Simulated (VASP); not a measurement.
```xyz
3
Lattice="0.0000 2.6025 2.6025 2.6025 0.0000 2.6025 2.6025 2.6025 0.0000" Properties=species:S:1:pos:R:3 pbc="T T T"
Ca     0.0000     0.0000     0.0000
F      1.3012     1.3012     1.3012
F      3.9037     3.9037     3.9037
```

Method: PBE GGA, VASP's PBE PAW potentials (set 64) (plane waves; VASP). Settings: 620 eV cut-off, 7×7×7 Γ-centred mesh, Gaussian smearing of 0.050 eV, potentials Ca_sv F.

Energy and stress use the plane-wave basis of the starting cell.

**Question.** The ions, cell shape and volume at an external pressure of 30.0 GPa are relaxed. Which structure does the run end with?

**Answer.** 
```xyz
3
Lattice="0.0000 2.5550 2.5550 2.5550 0.0000 2.5550 2.5550 2.5550 0.0000" Properties=species:S:1:pos:R:3 pbc="T T T"
Ca     0.0000     0.0000     0.0000
F      1.2775     1.2775     1.2775
F      3.8325     3.8325     3.8325
```
Space group Fm-3m (225), at a tolerance of 0.03 Å.

**Question.** How do energy and volume change from the first to the last step?

**Answer.** The energy (σ→0) changes by +97.5 meV/atom and the volume by -5.4 %, in 3 ionic steps.

```json
[
 {"step": "1", "E(σ→0) (eV)": "-16.9711", "max force (eV/Å)": "0.000", "pressure (GPa)": "20.04", "volume (Å³)": "35.25"},
 {"step": "2", "E(σ→0) (eV)": "-16.3016", "max force (eV/Å)": "0.000", "pressure (GPa)": "41.46", "volume (Å³)": "31.65"},
 {"step": "3", "E(σ→0) (eV)": "-16.6787", "max force (eV/Å)": "0.000", "pressure (GPa)": "29.91", "volume (Å³)": "33.36"}
]
```

The compound is CaF2 in the fluorite structure. This run relaxes it under an external pressure of 30 GPa. Symmetry was kept, so distortions that lower it aren't found. Nor is the change to the denser cotunnite structure, which CaF2 takes up well below this pressure: the fluorite cell here isn't the stable phase.
